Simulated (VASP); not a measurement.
Output of a VASP run:

OUTCAR:
```
 ion  position               nearest neighbor table
   1  0.000  0.000  0.000-   2 2.47   2 2.47   2 2.47   2 2.47   2 2.47   2 2.47
   2  0.500  0.500  0.500-   1 2.47   1 2.47   1 2.47   1 2.47   1 2.47   1 2.47
  LATTYP: Found a face centered cubic cell.
 ALAT       =     4.9385574642
 Subroutine PRICEL returns:
 Original cell was already a primitive cell.
 Subroutine GETGRP returns: Found 48 space group operations
The static configuration has the point symmetry O_h .
The dynamic configuration has the point symmetry O_h .
 Subroutine INISYM returns: Found 48 space group operations
 Subroutine IBZKPT returns following result:
 Found     47 irreducible k-points:

 Following reciprocal coordinates:
            Coordinates               Weight
  0.000000  0.000000  0.000000      1.000000
  0.100000  0.000000  0.000000      8.000000
  0.200000  0.000000  0.000000      8.000000
  0.300000  0.000000  0.000000      8.000000
  0.400000  0.000000  0.000000      8.000000
  0.500000  0.000000  0.000000      4.000000
  0.100000  0.100000  0.000000      6.000000
  0.200000  0.100000  0.000000     24.000000
  0.300000  0.100000  0.000000     24.000000
  0.400000  0.100000  0.000000     24.000000
  0.500000  0.100000  0.000000     24.000000
 -0.400000  0.100000  0.000000     24.000000
 -0.300000  0.100000  0.000000     24.000000
 -0.200000  0.100000  0.000000     24.000000
 -0.100000  0.100000  0.000000     12.000000
  0.200000  0.200000  0.000000      6.000000
  0.300000  0.200000  0.000000     24.000000
  0.400000  0.200000  0.000000     24.000000
  0.500000  0.200000  0.000000     24.000000
 -0.400000  0.200000  0.000000     24.000000
 -0.300000  0.200000  0.000000     24.000000
 -0.200000  0.200000  0.000000     12.000000
  0.300000  0.300000  0.000000      6.000000
  0.400000  0.300000  0.000000     24.000000
  0.500000  0.300000  0.000000     24.000000
 -0.400000  0.300000  0.000000     24.000000
 -0.300000  0.300000  0.000000     12.000000
  0.400000  0.400000  0.000000      6.000000
  0.500000  0.400000  0.000000     24.000000
 -0.400000  0.400000  0.000000     12.000000
  0.500000  0.500000  0.000000      3.000000
  0.300000  0.200000  0.100000     24.000000
  0.400000  0.200000  0.100000     48.000000
  0.500000  0.200000  0.100000     48.000000
 -0.400000  0.200000  0.100000     24.000000
  0.400000  0.300000  0.100000     24.000000
  0.500000  0.300000  0.100000     48.000000
 -0.400000  0.300000  0.100000     48.000000
 -0.300000  0.300000  0.100000     48.000000
 -0.200000  0.300000  0.100000     24.000000
   k-points           NKPTS =     47   k-points in BZ     NKDIM =     47   number of bands    NBANDS=     12
   number of dos      NEDOS =    601   number of ions     NIONS =      2
   total plane-waves  NPLWV =  21952
   dimension x,y,z NGX =    28 NGY =   28 NGZ =   28
   dimension x,y,z NGXF=    56 NGYF=   56 NGZF=   56
   ions per type =               1   1
   PREC   = accura    normal or accurate (medium, high low for compatibility)
   ISTART =      0    job   : 0-new  1-cont  2-samecut
   ICHARG =      2    charge: 1-file 2-atom 10-const
   ISPIN  =      1    spin polarized calculation?
   LNONCOLLINEAR =      F non collinear calculations
   LSORBIT =      F    spin-orbit coupling
   INIWAV =      1    electr: 0-lowe 1-rand  2-diag
   ENCUT  =  520.0 eV  38.22 Ry    6.18 a.u.   6.49  6.49  6.49*2*pi/ulx,y,z
   NELM   =    100;   NELMIN=  2; NELMDL= -5     # of ELM steps
   EDIFF  = 0.1E-06   stopping-criterion for ELM
   LREAL  =      F    real-space projection
   NLSPLINE    = F    spline interpolate recip. space projectors
   LMAXMIX     =    4 max onsite mixed and CHGCAR
   VOSKOWN=      0    Vosko Wilk Nusair interpolation
   EDIFFG = 0.1E-05   stopping-criterion for IOM
   NSW    =      0    number of steps for IOM
   NBLOCK =      1;   KBLOCK =      1    inner block; outer block
   IBRION =     -1    ionic relax: 0-MD 1-quasi-New 2-CG
...
```

### OSZICAR
```
       N       E                     dE             d eps       ncg     rms          rms(c)
DAV:   1     0.609475287742E+02    0.60948E+02   -0.89515E+03  1128   0.134E+03
DAV:   2    -0.176485140572E+02   -0.78596E+02   -0.72560E+02  1584   0.253E+02
DAV:   3    -0.209608379084E+02   -0.33123E+01   -0.32887E+01  1480   0.468E+01
DAV:   4    -0.210596870851E+02   -0.98849E-01   -0.98812E-01  1476   0.734E+00
DAV:   5    -0.210619524593E+02   -0.22654E-02   -0.22653E-02  1472   0.805E-01    0.293E+01
DAV:   6    -0.175425267835E+02    0.35194E+01   -0.18010E+01  1352   0.303E+01    0.305E+01
DAV:   7    -0.174067481926E+02    0.13578E+00   -0.13452E+00  1432   0.875E+00    0.229E+01
DAV:   8    -0.174112694004E+02   -0.45212E-02   -0.31707E-01  1332   0.536E+00    0.845E+00
DAV:   9    -0.173938847487E+02    0.17385E-01   -0.72118E-02  1492   0.208E+00    0.713E-01
DAV:  10    -0.173940740326E+02   -0.18928E-03   -0.10077E-03  1328   0.331E-01    0.570E-01
DAV:  11    -0.173943553724E+02   -0.28134E-03   -0.91317E-04  1392   0.337E-01    0.869E-02
DAV:  12    -0.173943527938E+02    0.25786E-05   -0.89028E-05  1368   0.884E-02    0.132E-01
DAV:  13    -0.173943517518E+02    0.10421E-05   -0.40525E-06  1536   0.205E-02    0.322E-02
DAV:  14    -0.173943510967E+02    0.65507E-06   -0.95555E-07  1420   0.922E-03    0.146E-02
DAV:  15    -0.173943504221E+02    0.67458E-06   -0.38626E-07  1288   0.673E-03    0.195E-03
DAV:  16    -0.173943504066E+02    0.15501E-07   -0.69504E-09   624   0.944E-04
   1 F= -.17394350E+02 E0= -.17394350E+02  d E =0.000000E+00
```

File OUTCAR:
```
------------------------ aborting loop because EDIFF is reached ----------------------------------------
  FORCE on cell =-STRESS in cart. coord.  units (eV):
  Direction    XX          YY          ZZ          XY          YZ          ZX
  --------------------------------------------------------------------------------------
  Total       -0.0086941     -0.0086941     -0.0086941      0.0000000      0.0000000      0.0000000
  in kB       -0.4625896     -0.4625896     -0.4625896      0.0000000      0.0000000      0.0000000
  external PRESSURE =      -0.4625896 kB  Pullay stress =       0.0000000 kB
  volume of cell :       30.11
      direct lattice vectors                 reciprocal lattice vectors
     0.000000000  2.469278732  2.469278732    -0.202488279  0.202488279  0.202488279
     2.469278732  0.000000000  2.469278732     0.202488279 -0.202488279  0.202488279
     2.469278732  2.469278732  0.000000000     0.202488279  0.202488279 -0.202488279
 POSITION                                       TOTAL-FORCE (eV/Angst)
 -----------------------------------------------------------------------------------
      0.00000      0.00000      0.00000        -0.000000      0.000000      0.000000
      2.46928      2.46928      2.46928         0.000000     -0.000000     -0.000000
 -----------------------------------------------------------------------------------
    total drift:                                0.000000      0.000000      0.000000
  FREE ENERGIE OF THE ION-ELECTRON SYSTEM (eV)
  ---------------------------------------------------
  free  energy   TOTEN  =       -17.3943504066 eV

  energy  without entropy=      -17.3943504066  energy(sigma->0) =      -17.39435041

 total charge

# of ion       s       p       d       f       tot
--------------------------------------------------
    1        2.186   6.502   1.012   0.086   9.788
    2        1.249   2.400   0.000   0.000   3.649
--------------------------------------------------
tot          3.435   8.903   1.012   0.086  13.437
```
(Selected blocks of OUTCAR.)

File POSCAR:
```
YN
1
    0.0000000000     2.4692787321     2.4692787321
    2.4692787321     0.0000000000     2.4692787321
    2.4692787321     2.4692787321     0.0000000000
Y N
1 1
Direct
  0.0000000000   0.0000000000   0.0000000000
  0.5000000000   0.5000000000   0.5000000000
```

### Question
Write an INCAR and KPOINTS that could have produced this output.

### Answer
This is not unique; one that fits is the input of the run itself, RPBE GGA, plane waves, VASP's PBE PAW potentials (set 64).

**INCAR**
```
SYSTEM = YN
PREC = Accurate
ENCUT = 520
EDIFF = 1E-7
NELM = 100
ALGO = Normal
LREAL = .FALSE.
LASPH = .TRUE.
ISMEAR = -5
GGA = RP
LMAXMIX = 4
LWAVE = .FALSE.
LCHARG = .TRUE.
LORBIT = 11
NEDOS = 601
ISIF = 2
```

KPOINTS:
```
Automatic mesh
0
Gamma
10 10 10
0 0 0
```

POTCAR, in this order: Y_sv N (PBE.64 set). Program: vasp_std.

The compound is YN in the rock salt structure. It was relaxed first.
